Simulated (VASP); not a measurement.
VASP runs on GaPt₃ (space group I4/mmm) share one base input (PBE GGA, plane waves, VASP's PBE PAW potentials (set 64)) and change the settings named in each case.

### POSCAR
```
GaPt3
1
   -1.8156850000     1.8156850000     4.0443350000
    1.8156850000    -1.8156850000     4.0443350000
    1.8156850000     1.8156850000    -4.0443350000
Pt Ga
3 1
Direct
  0.5000000000   0.5000000000   0.0000000000
  0.7500000000   0.2500000000   0.5000000000
  0.2500000000   0.7500000000   0.5000000000
  0.0000000000   0.0000000000   0.0000000000
```

File KPOINTS:
```
K-points
0
gamma
7 7 7
```

### INCAR
```
! general
SYSTEM   =  GaPt3
PREC     =  Accurate
ENCUT    =  300
LREAL    =  F
LASPH    =  T

! electronic loop
EDIFF    =  1E-6
NELM     =  100
ALGO     =  Normal
LMAXMIX  =  6

! smearing
ISMEAR   =  -1
SIGMA    =  0.1

! functional
GGA      =  PE

! ions
ISIF     =  2

! output
LWAVE    =  F
LCHARG   =  F
```

POTCAR, in this order: Pt Ga_d (PBE.64 set). Program: vasp_std.

```
change                                                                                                                                      E(σ→0) (eV/atom)  pressure (GPa)  −TS (eV)
------------------------------------------------------------------------------------------------------------------------------------------  ----------------  --------------  --------
base run                                                                                                                                             -5.2633           47.81   -0.0969
GGA = PS                                                                                                                                             -6.1527               …   -0.0986
GGA_COMPAT = .FALSE., LNONCOLLINEAR = .TRUE., LSORBIT = .TRUE., MAGMOM = 0.0 0.0 0.0 0.0 0.0 0.0 0.0 0.0 0.0 0.0 0.0 0.0, program vasp_ncl           -5.5377           47.88   -0.0939
KPOINTS 6×6×6 Γ-centred mesh                                                                                                                         -5.2636           47.88   -0.1018
```

**Question.** What belongs in the gap?

**Answer.** 
- GGA = PS, pressure (GPa): 36.63
The change of k-mesh moves −TS by more than the functional or spin-orbit coupling does, so those small shifts are not resolved here.

Energies of different potentials or functionals have different zeros.  Unless said otherwise, spin-orbit coupling is left out, though it shifts the bands of the heavy elements here. At 300 eV the pressure can carry a Pulay error.

Left out are runs that ran out of time, are held back, or changed the cell or the kind of run, fixed moments of cells without a moment, rows past the twelfth, gaps on odd meshes, pressures of charged cells and columns that move by less than the noise.

The structure was generated: GaPt3 was put into an ordered model structure, which need not be its known phase. The cell was not relaxed at this level, its lattice was scaled by up to 2.5 %.
